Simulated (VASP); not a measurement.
OSZICAR of a VASP run on TiS2 (1T layered):

OSZICAR:
```
       N       E                     dE             d eps       ncg     rms          rms(c)
DAV:   1     0.188198055839E+03    0.18820E+03   -0.12037E+04   896   0.153E+03
DAV:   2    -0.261831223999E+02   -0.21438E+03   -0.21200E+03   976   0.392E+02
DAV:   3    -0.485863462860E+02   -0.22403E+02   -0.22140E+02  1448   0.116E+02
DAV:   4    -0.491478699978E+02   -0.56152E+00   -0.56112E+00  1224   0.190E+01
DAV:   5    -0.491760770230E+02   -0.28207E-01   -0.28205E-01  1432   0.332E+00    0.159E+01
DAV:   6    -0.420041097741E+02    0.71720E+01   -0.34989E+01  1160   0.618E+01    0.952E+00
DAV:   7    -0.398961815549E+02    0.21079E+01   -0.12073E+01  1216   0.252E+01    0.616E+00
DAV:   8    -0.393027874955E+02    0.59339E+00   -0.42588E+00  1200   0.162E+01    0.350E+00
DAV:   9    -0.399819063499E+02   -0.67912E+00   -0.12008E+00   912   0.919E+00    0.988E-01
DAV:  10    -0.397364008172E+02    0.24551E+00   -0.39964E-01   960   0.620E+00    0.448E-01
DAV:  11    -0.397820429397E+02   -0.45642E-01   -0.84633E-02  1064   0.258E+00    0.356E-01
DAV:  12    -0.397891421982E+02   -0.70993E-02   -0.10761E-02  1032   0.107E+00    0.344E-01
DAV:  13    -0.397868251350E+02    0.23171E-02   -0.21507E-02  1152   0.138E+00    0.991E-02
DAV:  14    -0.397866445682E+02    0.18057E-03   -0.64848E-04   976   0.288E-01    0.769E-02
DAV:  15    -0.397878150599E+02   -0.11705E-02   -0.74773E-04   984   0.325E-01    0.195E-02
DAV:  16    -0.397878342695E+02   -0.19210E-04   -0.50461E-05  1184   0.847E-02    0.118E-02
DAV:  17    -0.397878488351E+02   -0.14566E-04   -0.12866E-05   976   0.427E-02    0.733E-03
DAV:  18    -0.397878610983E+02   -0.12263E-04   -0.14148E-05  1024   0.404E-02    0.378E-03
DAV:  19    -0.397878612014E+02   -0.10312E-06   -0.93008E-07   560   0.105E-02
   1 F= -.39787861E+02 E0= -.39787860E+02  d E =-.397879E+02
       N       E                     dE             d eps       ncg     rms          rms(c)
DAV:   1    -0.397893941846E+02   -0.15331E-02   -0.67989E-02   968   0.335E+00    0.273E-01
DAV:   2    -0.397887262780E+02    0.66791E-03   -0.55277E-03   968   0.729E-01    0.137E-01
DAV:   3    -0.397884899639E+02    0.23631E-03   -0.10027E-03  1248   0.302E-01    0.547E-02
DAV:   4    -0.397884858813E+02    0.40825E-05   -0.23711E-04  1080   0.181E-01    0.334E-02
DAV:   5    -0.397884868141E+02   -0.93277E-06   -0.76798E-05  1096   0.114E-01    0.176E-02
DAV:   6    -0.397884877950E+02   -0.98090E-06   -0.35966E-05  1200   0.571E-02    0.110E-02
DAV:   7    -0.397884890381E+02   -0.12431E-05   -0.28072E-06   960   0.175E-02    0.814E-03
DAV:   8    -0.397884893514E+02   -0.31329E-06   -0.44379E-06   920   0.300E-02
   2 F= -.39788489E+02 E0= -.39788489E+02  d E =-.628150E-03
       N       E                     dE             d eps       ncg     rms          rms(c)
DAV:   1    -0.397887121030E+02   -0.22306E-03   -0.12853E-02   968   0.146E+00    0.118E-01
DAV:   2    -0.397885904459E+02    0.12166E-03   -0.10503E-03   960   0.316E-01    0.596E-02
DAV:   3    -0.397885484850E+02    0.41961E-04   -0.18843E-04  1224   0.135E-01    0.243E-02
DAV:   4    -0.397885493792E+02   -0.89425E-06   -0.46968E-05  1120   0.783E-02    0.150E-02
DAV:   5    -0.397885463449E+02    0.30343E-05   -0.12648E-05  1096   0.456E-02    0.806E-03
DAV:   6    -0.397885449551E+02    0.13898E-05   -0.68794E-06  1232   0.237E-02    0.472E-03
DAV:   7    -0.397885448893E+02    0.65810E-07   -0.40932E-07   488   0.692E-03
   3 F= -.39788545E+02 E0= -.39788545E+02  d E =-.683688E-03
```

Q: Which electronic solver shows in the log?

A: It is blocked Davidson (ALGO = Normal, or the opening steps of other solvers). The INCAR had ALGO = Normal.

Q: Can the final energy be trusted as converged?

A: The run converged. It stopped with EDIFF = 1E-6, NELM = 100, NSW = 60 and EDIFFG = -0.02 after 3 ionic steps (SCAN meta-GGA, plane waves, VASP's PBE PAW potentials (set 64)).

The compound is TiS2 in the 1T layered structure. This run relaxes it. Symmetry was kept, so distortions that lower it aren't found. The start is the result of an earlier pass.
